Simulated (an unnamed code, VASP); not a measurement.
# Cross-check of HfAs2SeS between VASP and the unnamed code

Aim: how closely do two programs agree when they are given the same cell, functional and k mesh? Of the first pair: The structure shown is the start of the unnamed-code relaxation below; VASP solves that cell, so the two are compared at the walk's first step.

Calculated with the unnamed code; plane waves, with VASP 6.6.1 beside it; PBE with D3(BJ).

## 1. Set-up

The cell holds 5 atoms: 1 Hf, 1 S, 1 Se and 2 As. Its edges and angles: a = 3.658 Å, b = 3.658 Å, c = 42.300 Å, α = 90.0°, β = 90.0°, γ = 120.0°. Vacuum lies along c.

## 2. The unnamed code: relaxation, PBE with D3(BJ)

The unnamed code runs on its PAW soft_1 files.

The two programs are compared at the cell with which this relaxation starts, whose forces are those of its first step.

The input, input.yaml:

```yaml
crystal:
  lattice:
    - [3.6575, 0.0, 0.0]
    - [-1.82875, 3.1674879143, 0.0]
    - [0.0, 0.0, 42.3]
  atoms:
    - { symbol: Hf, position: [0.0, 0.0, 0.4462174941] }
    - { symbol: S, position: [0.3333333333, 0.6666666667, 0.481678487] }
    - { symbol: Se, position: [0.6666666667, 0.3333333333, 0.4107565012] }
    - { symbol: As, position: [0.3333333333, 0.6666666667, 0.5892434988] }
    - { symbol: As, position: [0.6666666667, 0.3333333333, 0.5561465721] }
  periodic: [true, true, false]
kpoints:
  mp_grid: { grid: [6, 6, 1] }
hamiltonian:
  xc: pbe
  dispersion: d3bj
  pseudopotentials: { kind: paw, paw: { folder: soft_1 } }
scf:
  occupations: { method: fermi_dirac, width: 0.02 }
relax:
  f_tol: 0.01
  max_steps: 100
  cell: {}
```

On the command line:

```bash
dft run input.yaml --threads 4 --pin off --max-ram 17510MiB --backend cpu --events-out ev --progress --plain --runs-dir out
```

Numbers of over 12 decimals in the logs are rounded to 6 here.

Log:

```text
Engine: dft, aarch64-unknown-linux-gnu
Pseudopotentials: kind: paw
Pseudopotential: Hf, paw, valence charge 26, recommended cutoff 420 eV (normal), soft_1/Hf.paw
Pseudopotential: S, paw, valence charge 6, recommended cutoff 420 eV (normal), soft_1/S.paw
Pseudopotential: Se, paw, valence charge 16, recommended cutoff 420 eV (normal), soft_1/Se.paw
Pseudopotential: As, paw, valence charge 15, recommended cutoff 420 eV (normal), soft_1/As.paw
Functional definition: PBE
  parameter kappa = 0.804
  parameter beta = 0.066725
  exchange = pbe_x(kappa = kappa, mu = beta*pi^2/3)
  correlation = pbe_c(beta = beta)
Crystal: 5 atoms, lattice volume = 490.049 Å³
Basis set: ecut = 420 eV, 9477 PW (Γ), exchange–correlation on 50×50×576 points (8 copies of the dense FFT grid, shifted against one another)
Bands: 47, of which v1, the nominal top of the filled ones, is band 39 counted from 1 (38 counted from 0)
Symmetry: 6 space group operations
Space group: P3m1 (ITA 156), of the structure as read, at distance tolerance 7.9e-5 Å
k-points: 7 of 36 (time reversal used)
Non-local potential: Hf, projectors of the file, l = 0: 3, l = 1: 2, l = 2: 2, l = 3: 3
Non-local potential: S, projectors of the file, l = 0: 2, l = 1: 2, l = 2: 1
Non-local potential: Se, projectors of the file, l = 0: 2, l = 1: 2, l = 2: 3, l = 3: 1
Non-local potential: As, projectors of the file, l = 0: 2, l = 1: 2, l = 2: 3, l = 3: 1
PAW form: soft (Blöchl's): semilocal exchange-correlation on the pseudo side does not see the compensation charge
PAW one-centre angular grid: Hf, 590 points (default); XC on 64 Gauss nodes
PAW one-centre angular grid: S, 110 points (default); XC on 64 Gauss nodes
PAW one-centre angular grid: Se, 590 points (default); XC on 64 Gauss nodes
PAW one-centre angular grid: As, 590 points (default); XC on 64 Gauss nodes
Initial wavefunctions: pseudopotential atomic-orbital guess
Functional: x = pbe(κ = 0.804, μ = 0.219515), c = pbe(β = 0.066725)
SCF iter   1: F=—  HF=-31811.934856 eV  |F-HF|=—  |Δ(HF+E_count)|=         —  Δρ=1.96e-2  dr2=2.84e0  ethr=3.10e-3  ⟨swp⟩=13.6  Hψ=1769  notcnv=0
preconditioner: auto → Resta (q_TF=auto, 2.008 Å⁻¹)  ε∞=1.9  [insulator: Δε(μ)=0.455 eV  Ē_g=11.098 eV  σ=0.020 eV  W_gap=1.00  n_scr=56 (ndim 8)  ℏωp=10.6 eV  f_vac=0.731  D(μ)=0.00/eV (n_scr^D=0)  ε∞_Penn≈1.9  vacuum switching on, ρ_ref=8.9e-3 e/Å³]
SCF iter   2: F=—  HF=-31811.467537 eV  |F-HF|=—  |Δ(HF+E_count)|=   4.67e-1  Δρ=9.73e-3  dr2=1.04e1  ethr=3.10e-3  ⟨swp⟩=4.1  Hψ=646  notcnv=0  defer=19  recentre
preconditioner: auto → LDOS  [insulator: Δε(μ)=0.141 eV  Ē_g=11.471 eV  σ=0.020 eV  W_gap=0.94  n_scr=56 (ndim 8)  ℏωp=10.6 eV  f_vac=0.733  D(μ)=1.08/eV (n_scr^D=8)  ε∞_Penn≈1.9  β→1.0]
SCF iter   3: F=—  HF=-31811.283435 eV  |F-HF|=—  |Δ(HF+E_count)|=   1.84e-1  Δρ=9.15e-3  dr2=5.19e-1  ethr=3.10e-3  ⟨swp⟩=3.9  Hψ=631  notcnv=0  defer=19
SCF iter   4: F=—  HF=-31811.214396 eV  |F-HF|=—  |Δ(HF+E_count)|=   6.90e-2  Δρ=1.76e-3  dr2=6.36e-2  ethr=6.65e-4  ⟨swp⟩=3.7  Hψ=641  notcnv=0  defer=20
SCF iter   5: F=—  HF=-31811.204441 eV  |F-HF|=—  |Δ(HF+E_count)|=   9.95e-3  Δρ=1.09e-3  dr2=2.55e-2  ethr=8.16e-5  ⟨swp⟩=3.1  Hψ=774  notcnv=0  defer=20
SCF iter   6: F=—  HF=-31811.201043 eV  |F-HF|=—  |Δ(HF+E_count)|=   3.40e-3  Δρ=3.74e-4  dr2=1.58e-2  ethr=3.27e-5  ⟨swp⟩=2.9  Hψ=547  notcnv=0  defer=20
SCF iter   7: F=—  HF=-31811.200408 eV  |F-HF|=—  |Δ(HF+E_count)|=   6.35e-4  Δρ=2.75e-4  dr2=9.59e-3  ethr=2.03e-5  ⟨swp⟩=2.0  Hψ=389  notcnv=0  defer=20
SCF iter   8: F=—  HF=-31811.199729 eV  |F-HF|=—  |Δ(HF+E_count)|=   6.79e-4  Δρ=1.93e-4  dr2=6.55e-3  ethr=1.23e-5  ⟨swp⟩=1.6  Hψ=373  notcnv=0  defer=20
SCF iter   9: F=—  HF=-31811.199048 eV  |F-HF|=—  |Δ(HF+E_count)|=   6.80e-4  Δρ=1.25e-4  dr2=2.74e-3  ethr=8.40e-6  ⟨swp⟩=2.0  Hψ=343  notcnv=0  defer=20
SCF iter  10: F=—  HF=-31811.198759 eV  |F-HF|=—  |Δ(HF+E_count)|=   2.89e-4  Δρ=1.11e-4  dr2=5.15e-4  ethr=3.51e-6  ⟨swp⟩=2.7  Hψ=482  notcnv=0  defer=20
SCF iter  11: F=—  HF=-31811.198698 eV  |F-HF|=—  |Δ(HF+E_count)|=   6.07e-5  Δρ=2.76e-5  dr2=5.41e-6  ethr=6.61e-7  ⟨swp⟩=3.0  Hψ=465  notcnv=0  defer=19
SCF iter  12: F=—  HF=-31811.198801 eV  |F-HF|=—  |Δ(HF+E_count)|=   1.03e-4  Δρ=1.33e-5  dr2=2.31e-6  ethr=6.94e-9  ⟨swp⟩=3.3  Hψ=712  notcnv=0  defer=19
SCF iter  13: F=—  HF=-31811.198801 eV  |F-HF|=—  |Δ(HF+E_count)|=   8.48e-8  Δρ=5.01e-6  dr2=2.08e-6  ethr=2.96e-9  ⟨swp⟩=3.0  Hψ=537  notcnv=0  defer=19
SCF iter  14: F=-31811.198801 eV  HF=-31811.198801 eV  |F-HF|=3.48e-8  |Δ(HF+E_count)|=   1.62e-7  Δρ=1.93e-6  dr2=8.15e-8  ethr=1.28e-10  ⟨swp⟩=6.0  Hψ=1736  notcnv=0
SCF 1 converged in 14 iterations: F = -31811.198801 eV  dr2 = 8.15e-8
  greatest PAW one-centre occupation: 1.000 electrons in one spin orbital (limit 2), on the Se atom at site 2 (counted from 0), in its partial waves of l = 2
[...]
Crystal: 5 atoms, lattice volume = 483.764 Å³
Basis set: ecut = 420 eV, 9321 PW (Γ), exchange–correlation on 50×50×576 points (8 copies of the dense FFT grid, shifted against one another)
iter 1 solved again at ethr=3.17e-7 eV; its pass at ethr=3.10e-3 eV (dr2=2.47e-4 eV) is discarded
SCF iter   1: F=—  HF=-31811.339724 eV  |F-HF|=—  |Δ(HF+E_count)|=         —  Δρ=2.53e-4  dr2=2.34e-4  ethr=3.17e-7  ⟨swp⟩=3.9  Hψ=1872  notcnv=0
preconditioner: auto → Resta (q_TF=auto, 2.013 Å⁻¹)  ε∞=1.9  [insulator: Δε(μ)=0.350 eV  Ē_g=11.276 eV  σ=0.020 eV  W_gap=1.00  n_scr=44 (ndim 8)  ℏωp=10.7 eV  f_vac=0.741  D(μ)=0.00/eV (n_scr^D=0)  ε∞_Penn≈1.9  vacuum switching on, ρ_ref=9.2e-3 e/Å³]
SCF iter   2: F=—  HF=-31811.339715 eV  |F-HF|=—  |Δ(HF+E_count)|=   9.30e-6  Δρ=1.28e-4  dr2=1.53e-4  ethr=3.00e-7  ⟨swp⟩=3.0  Hψ=458  notcnv=0
SCF iter   3: F=—  HF=-31811.339823 eV  |F-HF|=—  |Δ(HF+E_count)|=   1.08e-4  Δρ=9.71e-5  dr2=3.09e-4  ethr=1.96e-7  ⟨swp⟩=3.0  Hψ=513  notcnv=0
SCF iter   4: F=—  HF=-31811.339798 eV  |F-HF|=—  |Δ(HF+E_count)|=   2.47e-5  Δρ=2.99e-5  dr2=1.47e-5  ethr=1.96e-7  ⟨swp⟩=2.3  Hψ=378  notcnv=0
SCF iter   5: F=—  HF=-31811.339798 eV  |F-HF|=—  |Δ(HF+E_count)|=   7.38e-7  Δρ=1.45e-5  dr2=1.00e-6  ethr=1.88e-8  ⟨swp⟩=3.1  Hψ=502  notcnv=0
SCF iter   6: F=—  HF=-31811.339798 eV  |F-HF|=—  |Δ(HF+E_count)|=   3.40e-7  Δρ=8.51e-6  dr2=1.78e-6  ethr=1.28e-9  ⟨swp⟩=3.0  Hψ=619  notcnv=0
SCF iter   7: F=-31811.339798 eV  HF=-31811.339798 eV  |F-HF|=7.32e-9  |Δ(HF+E_count)|=   1.64e-7  Δρ=2.23e-6  dr2=2.56e-8  ethr=2.19e-10  ⟨swp⟩=5.3  Hψ=1606  notcnv=0
SCF 6 converged in 7 iterations: F = -31811.339798 eV  dr2 = 2.56e-8
relax step   6: F+E_penalty+E_count = -31811.33979767 eV  Δ(F+E_penalty+E_count) = -3.843e-4 eV  max|allowed force component| = 1.413e-2 eV/Å  Δτ_max = 0.0091 Å  P = +0.057 N/m  Ω = 483.764 Å³  energy of the carried Pulay correction = +2.829e-4 eV  fix = [c, alpha, beta]  reactions: c +0.000 N/m  (7 SCF iters, dr2 threshold 1.71e-7 eV, accepted)
[...]
relax step   7: F+E_penalty+E_count = -31811.33982262 eV  Δ(F+E_penalty+E_count) = -2.495e-5 eV  max|allowed force component| = 1.443e-3 eV/Å  Δτ_max = 0.0055 Å  P = +0.022 N/m  Ω = 483.904 Å³  energy of the carried Pulay correction = +2.766e-4 eV  fix = [c, alpha, beta]  reactions: c +0.000 N/m  (7 SCF iters, dr2 threshold 1.25e-8 eV, accepted)
[...]
relax step   8: F+E_penalty+E_count = -31811.33957567 eV  Δ(F+E_penalty+E_count) = +2.470e-4 eV  max|allowed force component| = 1.544e-3 eV/Å  Δτ_max = 0.0000 Å  P = +0.019 N/m  Ω = 483.904 Å³  fix = [c, alpha, beta]  reactions: c +0.000 N/m  stress off target by 1.88e-2 N/m on what of the cell is left free  SCF on the basis re-selected at this cell (its energy is not comparable with the rows above)  (10 SCF iters)
basis re-selected at this cell: Δ(F+E_penalty+E_count) = +2.470e-4 eV, ΔP = -0.003 N/m vs the last step (what re-selecting the basis moved, of the pressure what is left beyond the Pulay correction that the steps carried, after the strain that the cell walked since its last selection, with what the two solves' SCF thresholds leave and, on support functions, any second-order correction that the steps lacked; it is no m [...]
SCF converged after 10 iterations
Free energy (F): -31811.339576 eV
Harris-Foulkes:  -31811.339576 eV  (|F-HF|=2.62e-10)
Internal energy: -31811.339564 eV  (E = F + TS)
E sigma→0 (E₀):  -31811.339570 eV
Entropy (-TS):   -0.000012 eV (-0.002 meV/atom)
Fermi energy:    -5.265647 eV
--- Per-component energies (eV) ---
  E_band       = -2219.110796
  E_kinetic    = 815.029760
  E_local      = -369130.305897  (includes V_loc(G=0)·N_el)
  E_nonlocal   = -1045.405243
  E_hartree    = 184098.302281
  E_xc         = -580.310334
  E_vxc        = -573.812155  (∫ρ·V_xc dr)
  E_paw        = -14462.731926  (= ΣΔE_a)
  E_vpaw       = -481.221597  (= ΣTr[D̂ρ^β])
  E_aug_tail   = -0.000302  (compensation charges beyond the density's cutoff)
  E_ewald      = 168495.529669
  E_disp       = -1.447571  (pairwise vdW)
  E_smearing   = -0.000012  (= −TS)
  E_closure    = 0.000000  (closes the sum)
  Σ components = -31811.339576   (vs F -31811.339576, Δ=0.00e0)
--- Forces (eV/Å), atoms counted from 1 ---
  atom   1  Hf     0.00000000    -0.00000000    -0.00022949
  atom   2  S      0.00000000    -0.00000000     0.00154419
  atom   3  Se     0.00000000     0.00000000    -0.00134803
  atom   4  As    -0.00000000    -0.00000000     0.00047695
  atom   5  As     0.00000000     0.00000000    -0.00044365
  max |Σ_I F_I| component: 3.80e-8 eV/Å
--- 2D stress c σ (N/m, compression-positive) ---
        0.018802       0.000000       0.000000
        0.000000       0.018802      -0.000000
        0.000000      -0.000000       0.000000
  P = ½ c Tr σ = 0.0188 N/m
--- Relaxed structure (7 steps of the walk, 7 accepted, 1 SCFs on fresh bases) ---
  F+E_penalty+E_count = -31811.33957567 eV   max|allowed force component| = 1.544e-3 eV/Å   (the final SCF, on the basis selected at the relaxed cell)
  cell:  # Å, volume = 483.9035 Å³
    - [3.634493, 0.0, 0]
    - [-1.817247, 3.147564, 0]
    - [0, 0, 42.3]
  atoms:
    - { symbol: Hf, position: [5.7893824028743324e-18, 0, 0.450122] }
    - { symbol: S, position: [0.333333, 0.666667, 0.483816] }
    - { symbol: Se, position: [0.666667, 0.333333, 0.411195] }
    - { symbol: As, position: [0.333333, 0.666667, 0.585724] }
    - { symbol: As, position: [0.666667, 0.333333, 0.553185] }
```

The job ended after 37 s (4 threads of Arm Neoverse V1, shared host; peak memory 0.96 GiB).

In the SCF lines HF is the Harris–Foulkes energy and dr2 the Hartree energy of the density residual, in eV; the loop may stop once dr2 is under the threshold and the program's other checks hold. Hψ counts applications of the Hamiltonian.

## 3. VASP: single point, PBE with D3(BJ), start cell, pair 1

The same cell, functional, mesh and smearing now go to VASP, with its own data sets.

Lines of VASP's logs that name or quote its potential files are left out.

The input, INCAR:

```
SYSTEM = HfAs2SeS
PREC = Accurate
ENCUT = 400
EDIFF = 1E-06
NELM = 120
ISMEAR = -1
SIGMA = 0.02
LREAL = .FALSE.
ALGO = Normal
GGA = PE
IVDW = 12
NBANDS = 22
LASPH = .TRUE.
LORBIT = 11
LWAVE = .FALSE.
LCHARG = .FALSE.
ISIF = 2
LDIPOL = .TRUE.
IDIPOL = 3
DIPOL = 0.5 0.5 0.496
LVHAR = .TRUE.
GGA_COMPAT = .FALSE.
EFERMI = MIDGAP
NELMDL = -8
KPAR = 2
```

The input, POSCAR:

```
HfAs2SeS
1.0
    3.6575000000      0.0000000000      0.0000000000
   -1.8287500000      3.1674880000      0.0000000000
    0.0000000000      0.0000000000     42.3000000000
Hf S Se As
1 1 1 2
Direct
    0.0000000000      0.0000000000      0.4462174941
    0.3333333860      0.6666667719      0.4816784870
    0.6666666140      0.3333332281      0.4107565012
    0.3333333860      0.6666667719      0.5892434988
    0.6666666140      0.3333332281      0.5561465721
```

The input, KPOINTS:

```
Automatic mesh
0
Gamma
6 6 1
0 0 0
```

PAW data sets: Hf_pv, S, Se and As (PBE family, release 64).

On the command line:

```bash
mpirun -np 2 vasp_std
```

Log:

```text
[banner, memory and clock lines left out]
running    2 mpi-ranks, on    1 nodes
 distrk:  each k-point on    1 cores,    2 groups
 distr:  one band on    1 cores,    1 groups

 POSCAR found type information on POSCAR HfS SeAs
 POSCAR found :  4 types and       5 ions
 LDA part: xc-table for (Slater+PW92), standard interpolation
 POSCAR, INCAR and KPOINTS ok, starting setup
 FFT: planning ... GRIDC
 FFT: planning ... GRID_SOFT
 FFT: planning ... GRID
 WAVECAR not read
 entering main loop
       N       E                     dE             d eps       ncg     rms          rms(c)
DAV:   1     0.180978471406E+03    0.18098E+03   -0.10754E+04   380   0.840E+02
DAV:   2    -0.744291081750E+01   -0.18842E+03   -0.18254E+03   470   0.172E+02
DAV:   3    -0.319427811267E+02   -0.24500E+02   -0.24268E+02   382   0.650E+01
DAV:   4    -0.326743668519E+02   -0.73159E+00   -0.72589E+00   386   0.136E+01
DAV:   5    -0.327028418356E+02   -0.28475E-01   -0.28447E-01   420   0.247E+00
DAV:   6    -0.327035891344E+02   -0.74730E-03   -0.74719E-03   418   0.426E-01
DAV:   7    -0.327036146901E+02   -0.25556E-04   -0.25555E-04   474   0.749E-02
DAV:   8    -0.327036151304E+02   -0.44029E-06   -0.44022E-06   354   0.795E-03    0.495E+01
DAV:   9    -0.312033087699E+02    0.15003E+01   -0.42829E+00   362   0.854E+00    0.352E+01
DAV:  10    -0.311994664464E+02    0.38423E-02   -0.21137E+00   356   0.813E+00    0.656E+00
DAV:  11    -0.310904344327E+02    0.10903E+00   -0.38640E-01   344   0.469E+00    0.224E+00
DAV:  12    -0.310891823346E+02    0.12521E-02   -0.12996E-01   392   0.168E+00    0.449E-01
DAV:  13    -0.310879484433E+02    0.12339E-02   -0.11949E-02   400   0.730E-01    0.330E-01
DAV:  14    -0.310877628353E+02    0.18561E-03   -0.32771E-03   386   0.355E-01    0.150E-01
[...]
DAV:  22    -0.310880829727E+02   -0.13597E-04   -0.11597E-06   276   0.401E-03    0.163E-03
DAV:  23    -0.310881029253E+02   -0.19953E-04   -0.42836E-07   254   0.224E-03    0.977E-04
DAV:  24    -0.310881157230E+02   -0.12798E-04   -0.19905E-07   240   0.119E-03    0.469E-04
DAV:  25    -0.310881244430E+02   -0.87200E-05   -0.24017E-07   248   0.102E-03    0.389E-04
DAV:  26    -0.310881301327E+02   -0.56897E-05   -0.11660E-07   228   0.839E-04    0.290E-04
DAV:  27    -0.310881313408E+02   -0.12081E-05   -0.27190E-08   190   0.404E-04    0.132E-04
DAV:  28    -0.310881325312E+02   -0.11904E-05   -0.27691E-08   202   0.349E-04    0.121E-04
DAV:  29    -0.310881328545E+02   -0.32326E-06   -0.95265E-09   190   0.205E-04
   1 F= -.32480926E+02 E0= -.32480778E+02  d E =-.296646E-03
```

OUTCAR, selected parts (step 3):

```text
ion  position               nearest neighbor table
   1  0.000  0.000  0.446-   3 2.59   2 2.59   3 2.59   2 2.59   3 2.59   2 2.59
   2  0.333  0.667  0.482-   1 2.59   1 2.59   1 2.59
   3  0.667  0.333  0.411-   1 2.59   1 2.59   1 2.59
   4  0.333  0.667  0.589-   5 2.53   5 2.53   5 2.53
   5  0.667  0.333  0.556-   4 2.53   4 2.53   4 2.53

  LATTYP: Found a hexagonal cell.
 ALAT       =     3.6575000000
 C/A-ratio  =    11.5652768284

 Subroutine GETGRP returns: Found  6 space group operations
 (whereof  6 operations were pure point group operations)

The static configuration has the point symmetry C_3v.

 Found      7 irreducible k-points:

   k-points           NKPTS =      7   k-points in BZ     NKDIM =      7   number of bands    NBANDS=     22

   dimension x,y,z NGX =    24 NGY =   24 NGZ =  280
   dimension x,y,z NGXF=    48 NGYF=   48 NGZF=  560

   ENCUT  =  400.0 eV  29.40 Ry    5.42 a.u.   5.96  5.96 68.98*2*pi/ulx,y,z

   NELECT =      32.0000    total number of electrons

 k-points in reciprocal lattice and weights: Automatic mesh
   0.00000000  0.00000000  0.00000000       0.028
   0.16666667  0.00000000  0.00000000       0.167
   0.33333333  0.00000000  0.00000000       0.167
   0.50000000  0.00000000  0.00000000       0.083
   0.16666667  0.16666667  0.00000000       0.167
   0.33333333  0.16666667  0.00000000       0.333
   0.33333333  0.33333333  0.00000000       0.056

 dipolmoment           0.000000      0.000000      0.031845 electrons x Angstroem

 average (electrostatic) potential at core
       1 -46.4068       2 -94.2881       3 -61.1594       4 -57.2057       5 -57.2249

 E-fermi :  -2.9533

 k-point     1 :       0.0000    0.0000    0.0000
  band No.  band energies     occupation
    ...
     12      -3.7243      2.00000
     13      -3.7243      2.00000
     14      -3.1436      1.99985
     15      -3.0433      1.97799
     16      -3.0432      1.97798
     17      -1.9532      0.00000
     18      -1.9532      0.00000
     19      -1.4474      0.00000
     20      -1.0204      0.00000
     21       0.3875      0.00000
    ...

 k-point     2 :       0.1667    0.0000    0.0000
  band No.  band energies     occupation
    ...
     12      -5.1667      2.00000
     13      -4.4298      2.00000
     14      -4.3699      2.00000
     15      -3.6665      2.00000
     16      -3.1273      1.99967
     17      -2.1121      0.00000
     18      -1.1618      0.00000
     19      -0.9016      0.00000
     20      -0.6053      0.00000
     21       0.7614      0.00000
    ...

 k-point     3 :       0.3333    0.0000    0.0000
  band No.  band energies     occupation
    ...
     12      -6.1293      2.00000
     13      -4.8497      2.00000
     14      -4.8380      2.00000
     15      -4.4947      2.00000
     16      -3.7025      2.00000
     17      -2.6658      0.00000
     18      -1.3240      0.00000
     19      -0.3227      0.00000
     20      -0.0883      0.00000
     21       0.8729      0.00000
    ...

 Edisp (eV)   -1.39279

  Total      -0.27948    -0.27948     0.18252    -0.00000     0.00000     0.00000
  in kB      -0.91373    -0.91373     0.59674    -0.00000     0.00000     0.00000
  external pressure =       -0.41 kB  Pullay stress =        0.00 kB

  energy-cutoff  :      400.00
  volume of cell :      490.05
      direct lattice vectors                 reciprocal lattice vectors
     3.657500000  0.000000000  0.000000000     0.273410800  0.157853795  0.000000000
    -1.828750000  3.167488000  0.000000000     0.000000000  0.315707589  0.000000000
     0.000000000  0.000000000 42.300000000     0.000000000  0.000000000  0.023640662

 POSITION                                       TOTAL-FORCE (eV/Angst)
 -----------------------------------------------------------------------------------
      0.00000      0.00000     18.87500        -0.000000      0.000000      2.011369
      0.00000      2.11166     20.37500         0.000000      0.000000     -0.613581
      1.82875      1.05583     17.37500        -0.000000     -0.000000     -1.306853
      0.00000      2.11166     24.92500         0.000000      0.000000     -0.288130
      1.82875      1.05583     23.52500        -0.000000     -0.000000      0.197196
 -----------------------------------------------------------------------------------
    total drift:                               -0.000000     -0.000059      0.000094

  FREE ENERGIE OF THE ION-ELECTRON SYSTEM (eV)
  ---------------------------------------------------
  free  energy   TOTEN  =       -32.4809264969 eV

  energy  without entropy=      -32.4806298509  energy(sigma->0) =      -32.48077817

 vacuum level on the upper side and lower side of the slab         2.392         1.894

 total charge
# of ion       s       p       d       tot
------------------------------------------
    1        0.312   6.519   1.462   8.293
    2        1.344   2.397   0.000   3.741
    3        1.458   2.484   0.035   3.976
    4        1.295   1.357   0.038   2.690
    5        1.298   1.352   0.038   2.688
--------------------------------------------------
tot          5.708  14.109   1.573  21.389

[... 3 further parts left out ...]
```

Harder data sets than Hf_pv exist (the GW ones), and pressures, volumes and forces can shift noticeably with them.

[end of part 1 of 2]

[Lines on the potential files, build, host, timing and source positions are cut from VASP's logs without a mark.]

[Logs are printed without paths, hosts, clocks, repeated set-up lines and the standing remarks that a program may print on its own settings, such as how far it seeks lower states.]

[Hosts, paths, dates, database ids (printed as entryN), source tags and the programs' standing remarks are cut or masked in the printed files.]

[VASP runs that did not converge can be left out without a line of their own.]
